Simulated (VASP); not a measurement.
# A VASP study of CO2 (r2SCAN): structure first, properties next

Wanted: the relaxed cell of CO2 and its properties. The steps: relaxing cell and atoms (r2SCAN), second relaxation, single point with fields (r2SCAN), band structure (r2SCAN), density of states (r2SCAN), zone-centre phonons (r2SCAN), volume scan with r2SCAN and fit for r2SCAN. The start is a computed cell from the Materials Project.

Method: r2SCAN; plane waves and PAW (C, O), in VASP 6.6.1.

### 1. The structure

Before any relaxation, the start is as follows. Symmetry: I-42d, No. 122, tetragonal system. Conventional cell: a = 3.949 Å, b = 3.949 Å, c = 6.028 Å, α = 90.00°, β = 90.00°, γ = 90.00°. Nearest to C lie 4 O at 1.40 Å. O has 2 C at 1.40 Å nearest. Farther neighbours and most contacts between anions are not listed.

Structure file:

```cif
data_structure
_symmetry_space_group_name_H-M 'I-42d'
_symmetry_Int_Tables_number 122
_cell_length_a 3.9495
_cell_length_b 3.9495
_cell_length_c 6.0281
_cell_angle_alpha 90.000
_cell_angle_beta 90.000
_cell_angle_gamma 90.000
_cell_volume 94.03
loop_
_atom_site_label
_atom_site_type_symbol
_atom_site_symmetry_multiplicity
_atom_site_Wyckoff_symbol
_atom_site_fract_x
_atom_site_fract_y
_atom_site_fract_z
_atom_site_occupancy
C1 C 4 a 0.00000 0.50000 0.25000 1
O1 O 8 d 0.75000 0.33480 0.37500 1
```

### 2. Relaxing cell and atoms (r2SCAN)

Properties are meant for the cell that this level of theory prefers, so cell and atoms are relaxed first (ISIF = 3) until forces and stress are small; EDIFFG sets the threshold. r2SCAN adds the kinetic-energy density, costs more than a GGA and is run with LASPH.

File INCAR:

```
SYSTEM = CO2
PREC = Accurate
ENCUT = 520
EDIFF = 1E-06
NELM = 100
ISMEAR = 0
SIGMA = 0.05
LREAL = .FALSE.
ALGO = Normal
METAGGA = R2SCAN
LASPH = .TRUE.
NBANDS = 22
LORBIT = 11
LWAVE = .FALSE.
LCHARG = .FALSE.
KPAR = 4
IBRION = 2
NSW = 60
ISIF = 3
EDIFFG = -0.01
```

File POSCAR:

```
CO2
1.0
   -1.9747270000      1.9747270000      3.0140580000
    1.9747270000     -1.9747270000      3.0140580000
    1.9747270000      1.9747270000     -3.0140580000
C O
2 4
Direct
    0.7500000000      0.2500000000      0.5000000000
    0.0000000000      0.0000000000      0.0000000000
    0.7097980000      0.1250000000      0.0847980000
    0.0402020000      0.6250000000      0.9152020000
    0.3750000000      0.2902020000      0.4152020000
    0.8750000000      0.9597980000      0.5847980000
```

File KPOINTS:

```
Automatic mesh
0
Gamma
8 8 8
0 0 0
```

Potentials, in the order of the species: C and O (PBE family, release 64).

On the command line:

```bash
mpirun -np 4 vasp_std
```

The program printed:

```text
[banner, memory and clock lines left out]
running    4 mpi-ranks, on    1 nodes
 distrk:  each k-point on    1 cores,    4 groups
 distr:  one band on    1 cores,    1 groups

 POSCAR found type information on POSCAR C O
 POSCAR found :  2 types and       6 ions
|                                                                             |
|               ----> ADVICE to this user running VASP <----                  |
|                                                                             |
|     You enforced a specific xc type in the INCAR file but a different       |
|     [... a line on the potential file left out ...]
|     I HOPE YOU KNOW WHAT YOU ARE DOING!                                     |
|                                                                             |

 LDA part: xc-table for (None), standard interpolation
 POSCAR, INCAR and KPOINTS ok, starting setup
 FFT: planning ... GRIDC
 FFT: planning ... GRID_SOFT
 FFT: planning ... GRID
 WAVECAR not read
 entering main loop
       N       E                     dE             d eps       ncg     rms          rms(c)
DAV:   1     0.153300851455E+03    0.15330E+03   -0.19116E+04  2596   0.147E+03
DAV:   2    -0.561620658594E+02   -0.20946E+03   -0.20318E+03  3504   0.325E+02
DAV:   3    -0.636297713717E+02   -0.74677E+01   -0.74398E+01  3298   0.630E+01
DAV:   4    -0.636918991484E+02   -0.62128E-01   -0.62078E-01  3166   0.650E+00
DAV:   5    -0.636928259832E+02   -0.92683E-03   -0.92659E-03  3238   0.763E-01    0.120E+01
DAV:   6    -0.491807708772E+02    0.14512E+02   -0.47361E+00  3268   0.171E+01    0.555E+00
DAV:   7    -0.493022534567E+02   -0.12148E+00   -0.12691E+00  3208   0.864E+00    0.291E+00
DAV:   8    -0.493536766779E+02   -0.51423E-01   -0.10183E-01  2962   0.300E+00    0.838E-01
DAV:   9    -0.493504110713E+02    0.32656E-02   -0.41139E-02  3202   0.168E+00    0.178E-01
DAV:  10    -0.493507080730E+02   -0.29700E-03   -0.32165E-03  3160   0.455E-01    0.105E-01
DAV:  11    -0.493506444336E+02    0.63639E-04   -0.29301E-04  3154   0.153E-01    0.292E-02
DAV:  12    -0.493506429062E+02    0.15274E-05   -0.54279E-05  3202   0.579E-02    0.766E-03
DAV:  13    -0.493506435255E+02   -0.61935E-06   -0.26173E-06  2738   0.144E-02
   1 F= -.49350644E+02 E0= -.49350644E+02  d E =-.493506E+02
 curvature:   0.00 expect dE= 0.000E+00 dE for cont linesearch  0.000E+00
 trial: gam= 0.00000 g(F)=  0.429E-02 g(S)=  0.715E-01 ort = 0.000E+00 (trialstep = 0.100E+01)
 search vector abs. value=  0.758E-01
 bond charge predicted
       N       E                     dE             d eps       ncg     rms          rms(c)
DAV:   1    -0.495168876960E+02   -0.16624E+00   -0.68850E+00  3112   0.230E+01    0.318E+00
DAV:   2    -0.493621212028E+02    0.15477E+00   -0.42751E-01  2974   0.545E+00    0.112E+00
DAV:   3    -0.493425425938E+02    0.19579E-01   -0.77765E-02  3214   0.196E+00    0.322E-01
DAV:   4    -0.493405077191E+02    0.20349E-02   -0.44694E-03  3244   0.609E-01    0.126E-01
DAV:   5    -0.493403189163E+02    0.18880E-03   -0.93274E-04  3142   0.248E-01    0.238E-02
DAV:   6    -0.493403303943E+02   -0.11478E-04   -0.86770E-05  3130   0.730E-02    0.118E-02
DAV:   7    -0.493403329228E+02   -0.25285E-05   -0.52217E-06  3260   0.200E-02    0.401E-03
DAV:   8    -0.493403333464E+02   -0.42365E-06   -0.16736E-07  1790   0.334E-03
   2 F= -.49340333E+02 E0= -.49340333E+02  d E =0.103102E-01
[...]
3 F= -.49367825E+02 E0= -.49367825E+02  d E =-.171811E-01
[...]
4 F= -.49372807E+02 E0= -.49372807E+02  d E =-.498186E-02
 trial-energy change:   -0.004982  1 .order   -0.004980   -0.007296   -0.002664
 step:   1.4006(harm=  1.4006)  dis= 0.01098  next Energy=   -49.373571 (dE=-0.575E-02)
 bond charge predicted
       N       E                     dE             d eps       ncg     rms          rms(c)
DAV:   1    -0.493762111464E+02   -0.34050E-02   -0.45405E-01  2596   0.536E+00    0.425E-01
DAV:   2    -0.493739131800E+02    0.22980E-02   -0.13257E-02  3286   0.911E-01    0.154E-01
DAV:   3    -0.493735896558E+02    0.32352E-03   -0.90895E-04  3262   0.228E-01    0.592E-02
DAV:   4    -0.493735611798E+02    0.28476E-04   -0.10766E-04  3244   0.916E-02    0.130E-02
DAV:   5    -0.493735644078E+02   -0.32280E-05   -0.10720E-05  3124   0.266E-02    0.522E-03
DAV:   6    -0.493735654587E+02   -0.10509E-05   -0.92907E-07  1964   0.858E-03    0.188E-03
DAV:   7    -0.493735656261E+02   -0.16738E-06   -0.26783E-07  1532   0.443E-03
   5 F= -.49373566E+02 E0= -.49373566E+02  d E =-.574098E-02
 curvature:  -0.77 expect dE=-0.393E-04 dE for cont linesearch -0.917E-07
 trial: gam= 0.01700 g(F)=  0.267E-05 g(S)=  0.482E-04 ort =-0.328E-04 (trialstep = 0.991E+00)
 search vector abs. value=  0.524E-04
 reached required accuracy - stopping structural energy minimisation
```

The job ended after 3.9 min (4 MPI ranks of AMD EPYC 7R43, shared host; peak memory 0.68 GiB; 16 min of CPU time).

The logs omit lines about the potential files and the build; timing stands in the text.

OUTCAR, selected parts (step 2):

```text
ion  position               nearest neighbor table
   1  0.750  0.250  0.500-   3 1.40   4 1.40   6 1.40   5 1.40
   2  0.000  0.000  0.000-   3 1.40   5 1.40   6 1.40   4 1.40
   3  0.710  0.125  0.085-   1 1.40   2 1.40
   4  0.040  0.625  0.915-   1 1.40   2 1.40
   5  0.375  0.290  0.415-   2 1.40   1 1.40
   6  0.875  0.960  0.585-   1 1.40   2 1.40

  LATTYP: Found a body centered tetragonal cell.
 ALAT       =     3.9494540000
 C/A-ratio  =     1.5263162959

 Subroutine GETGRP returns: Found  8 space group operations
 (whereof  4 operations were pure point group operations)

The static configuration has the point symmetry S_4 .
 The point group associated with its full space group is D_2d.

 Found     59 irreducible k-points:

   k-points           NKPTS =     59   k-points in BZ     NKDIM =     59   number of bands    NBANDS=     22

   dimension x,y,z NGX =    32 NGY =   32 NGZ =   32
   dimension x,y,z NGXF=    64 NGYF=   64 NGZF=   64

   ENCUT  =  520.0 eV  38.22 Ry    6.18 a.u.   7.64  7.64  7.64*2*pi/ulx,y,z

   NELECT =      32.0000    total number of electrons

 k-points in reciprocal lattice and weights: Automatic mesh
   0.00000000  0.00000000  0.00000000       0.002
   0.12500000 -0.00000000  0.00000000       0.016
   0.25000000 -0.00000000  0.00000000       0.016
   0.37500000 -0.00000000  0.00000000       0.016
   0.50000000 -0.00000000  0.00000000       0.008
   0.12500000  0.12500000  0.00000000       0.016
   0.25000000  0.12500000  0.00000000       0.031
   0.37500000  0.12500000  0.00000000       0.031
   0.50000000  0.12500000  0.00000000       0.031
[...]
-0.37500000 -0.37500000  0.37500000       0.004
   0.50000000  0.50000000  0.50000000       0.002

 average (electrostatic) potential at core
       1 -57.1790       2 -57.1790       3 -76.2506       4 -76.2506       5 -76.2506
       6 -76.2506

 E-fermi :   2.1963

 k-point     1 :       0.0000    0.0000    0.0000
  band No.  band energies     occupation
    ...
     12       0.6281      2.00000
     13       0.6281      2.00000
     14       1.0932      2.00000
     15       1.0932      2.00000
     16       1.5382      2.00000
     17      10.3715      0.00000
     18      12.0581      0.00000
     19      12.2409      0.00000
     20      12.2409      0.00000
     21      15.3094      0.00000
    ...

 k-point     2 :       0.1250   -0.0000    0.0000
  band No.  band energies     occupation
    ...
     12       0.4640      2.00000
     13       0.6884      2.00000
     14       0.8674      2.00000
     15       1.0923      2.00000
     16       1.4193      2.00000
     17      10.5617      0.00000
     18      12.1595      0.00000
     19      12.2270      0.00000
     20      12.4659      0.00000
     21      15.0686      0.00000
    ...

 k-point     3 :       0.2500   -0.0000    0.0000
  band No.  band energies     occupation
    ...
     12      -0.3954      2.00000
     13       0.3399      2.00000
     14       1.0081      2.00000
     15       1.1113      2.00000
     16       1.4870      2.00000
     17      10.9113      0.00000
     18      12.2170      0.00000
     19      12.2326      0.00000
     20      13.0376      0.00000
     21      14.8710      0.00000
    ...

  Total       -0.0487011     -0.0487011      0.0353755      0.0000000      0.0000000      0.0000000
  in kB       -1.7062757     -1.7062757      1.2394052      0.0000000      0.0000000      0.0000000
  external PRESSURE =      -0.7243821 kB  Pullay stress =       0.0000000 kB

  energy-cutoff  :      520.00
  volume of cell :       45.73
      direct lattice vectors                 reciprocal lattice vectors
    -1.962364861  1.962364861  2.968799978     0.000000000  0.254794615  0.168418217
     1.962364861 -1.962364861  2.968799978     0.254794615  0.000000000  0.168418217
     1.962364861  1.962364861 -2.968799978     0.254794615  0.254794615  0.000000000

 POSITION                                       TOTAL-FORCE (eV/Angst)
 -----------------------------------------------------------------------------------
      0.00000      1.96236      1.48440        -0.000000      0.000000     -0.000000
      0.00000     -0.00000      0.00000        -0.000000      0.000000      0.000000
     -0.98118      1.30616      2.22660        -0.000000     -0.003720      0.000000
      2.94355      0.65621     -0.74220        -0.000000      0.003720     -0.000000
      0.65621      0.98118      0.74220         0.003720      0.000000     -0.000000
      1.30616      0.98118      3.71100        -0.003720      0.000000      0.000000
 -----------------------------------------------------------------------------------
    total drift:                               -0.000001     -0.000001     -0.000002

  FREE ENERGIE OF THE ION-ELECTRON SYSTEM (eV)
  ---------------------------------------------------
  free  energy   TOTEN  =       -49.3735656261 eV

  energy  without entropy=      -49.3735656261  energy(sigma->0) =      -49.37356563

 reached required accuracy - stopping structural energy minimisation

 total charge
# of ion       s       p       d       tot
------------------------------------------
    1        0.799   1.547   0.000   2.346
    2        0.799   1.547   0.000   2.346
    3        1.574   3.649   0.000   5.223
    4        1.574   3.649   0.000   5.223
    5        1.574   3.649   0.000   5.223
    6        1.574   3.649   0.000   5.223
--------------------------------------------------
tot          7.894  17.690   0.000  25.583

[... 3 further parts left out ...]
```

CONTCAR:

```
CO2
   1.00000000000000
    -1.9623648608011806    1.9623648608011806    2.9687999778322345
     1.9623648608011806   -1.9623648608011806    2.9687999778322345
     1.9623648608011806    1.9623648608011806   -2.9687999778322345
  C               O
     2     4
Direct
     0.7500000000000000    0.2500000000000000    0.5000000000000000
     0.0000000000000000    0.0000000000000000    0.0000000000000000
     0.7078022143513051    0.1250000000000000    0.0828022143513051
     0.0421977856486949    0.6250000000000000    0.9171977856486949
     0.3750000000000000    0.2921977856486949    0.4171977856486949
     0.8750000000000000    0.9578022143513051    0.5828022143513051
```

The gap is read on the k-mesh alone, so it is an upper bound where the band edges lie off the mesh. The PAW data sets were made with PBE, which is usual practice but a small mismatch for other functionals. The run keeps the 8 symmetry operations of its start, so it cannot find a distortion of lower symmetry.

Step by step:

```
step  energy less that of the first step (eV)  largest force (eV/Å)  pressure (GPa)  volume (Å³)
   1                                   0.0000                0.1491           -5.82        47.01
   2                                   0.0103                0.6138            7.24        45.10
   3                                  -0.0172                0.1778           -0.34        46.16
   4                                  -0.0222                0.0680           -0.17        45.89
   5                                  -0.0229                0.0037           -0.07        45.73
```

```
conventional cell, symmetrised  before  after  change
                         a (Å)   3.949  3.925  -0.6 %
                         b (Å)   3.949  3.925  -0.6 %
                         c (Å)   6.028  5.938  -1.5 %
              volume (Å³/atom)    7.84   7.62  -2.7 %
```

Final coordinates:

```
C O
1.0
    -1.96236    1.96236    2.96880
     1.96236   -1.96236    2.96880
     1.96236    1.96236   -2.96880
C O
2 4
Direct
  0.75000 0.25000 0.50000
  0.00000 0.00000 0.00000
  0.70780 0.12500 0.08280
  0.04220 0.62500 0.91720
  0.37500 0.29220 0.41720
  0.87500 0.95780 0.58280
```

This step gave:

| Property | Result |
| --- | --- |
| electrons | 32 |
| bands | 22 |
| irreducible k-points | 59 |
| symmetry operations | 8 |
| free energy (TOTEN) | -49.37 eV |
| Fermi energy | 2.196 eV |
| pressure | -0.07244 GPa |
| metallic | no |
| valence top at k | 0.5, 0, 0 |
| conduction bottom at k | 0, 0, 0 |
| least direct gap at k | 0, 0, 0 |
| SCF cycles over all ionic steps | 42 |
| gap on the k-mesh | 8.441 eV |
| least direct gap on the k-mesh | 8.833 eV |

It ends with a largest force of 0.004 eV/Å and a pressure of -0.07 GPa.

(Continued in part 2 of 6.)

[Lines on the potential files, build, host, timing and source positions are cut from VASP's logs without a mark.]

[Logs are printed without paths, hosts, clocks, repeated set-up lines and the standing remarks that a program may print on its own settings, such as how far it seeks lower states.]

[Hosts, paths, dates, database ids (printed as entryN), source tags and the programs' standing remarks are cut or masked in the printed files.]

[A measured line is paired with the nearest computed mode of its activity, which favours agreement.]

[In band tables of VASP the shares of atoms and orbitals are scaled to a sum of 1 inside the atoms' spheres.]
